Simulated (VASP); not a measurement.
OSZICAR of a VASP run on CeO$_{2}$ (fluorite):

OSZICAR:
```
       N       E                     dE             d eps       ncg     rms          rms(c)
DAV:   1     0.239445836923E+03    0.23945E+03   -0.13355E+04   656   0.240E+03
DAV:   2     0.141040910198E+02   -0.22534E+03   -0.21614E+03   888   0.338E+02
DAV:   3    -0.290441776089E+02   -0.43148E+02   -0.37486E+02   880   0.153E+02
DAV:   4    -0.307979557905E+02   -0.17538E+01   -0.17536E+01   984   0.341E+01
DAV:   5    -0.308759244142E+02   -0.77969E-01   -0.77965E-01  1032   0.650E+00    0.480E+01
DAV:   6    -0.267564738621E+02    0.41195E+01   -0.67472E+01   928   0.628E+01    0.166E+01
DAV:   7    -0.265678176844E+02    0.18866E+00   -0.65416E+01   944   0.948E+01    0.293E+01
DAV:   8    -0.255003729460E+02    0.10674E+01   -0.38238E+00   960   0.223E+01    0.667E+00
DAV:   9    -0.254345863287E+02    0.65787E-01   -0.15978E+00  1152   0.117E+01    0.161E+00
DAV:  10    -0.254324041297E+02    0.21822E-02   -0.62438E-02   808   0.228E+00    0.106E+00
DAV:  11    -0.254337798838E+02   -0.13758E-02   -0.12334E-02  1184   0.665E-01    0.772E-01
DAV:  12    -0.254323797640E+02    0.14001E-02   -0.10583E-02  1000   0.101E+00    0.109E-01
DAV:  13    -0.254323828738E+02   -0.31098E-05   -0.40354E-04   864   0.192E-01    0.620E-02
DAV:  14    -0.254323843652E+02   -0.14914E-05   -0.13347E-04  1112   0.916E-02    0.135E-02
DAV:  15    -0.254323853094E+02   -0.94417E-06   -0.20497E-05   920   0.368E-02    0.184E-02
DAV:  16    -0.254323843304E+02    0.97902E-06   -0.18807E-06   592   0.152E-02
   1 F= -.15827581E+02 E0= -.15827581E+02  d E =-.158276E+02
```

Which electronic solver shows in the log?

It is blocked Davidson (ALGO = Normal, or the opening steps of other solvers). The INCAR had ALGO = Normal.

How was spin treated?

Without spin polarisation: there is no mag entry.

Can the final energy be trusted as converged?

Self-consistency was reached. It stopped with EDIFF = 1E-6, NELM = 100, NSW = 40 and EDIFFG = -0.02 after 1 ionic step (PBE GGA, plane waves, VASP's PBE PAW potentials (set 64)).

The compound is CeO2 in the fluorite structure. This run continues a relaxation under an external pressure of 45 GPa (PSTRESS = 450, in kbar). The F and E0 on the last line therefore include the pressure–volume term: -15.83 eV is an enthalpy, while the electronic energy is the -25.43 eV of the last DAV line. The run is not spin-polarised, so no magnetic state was tried.
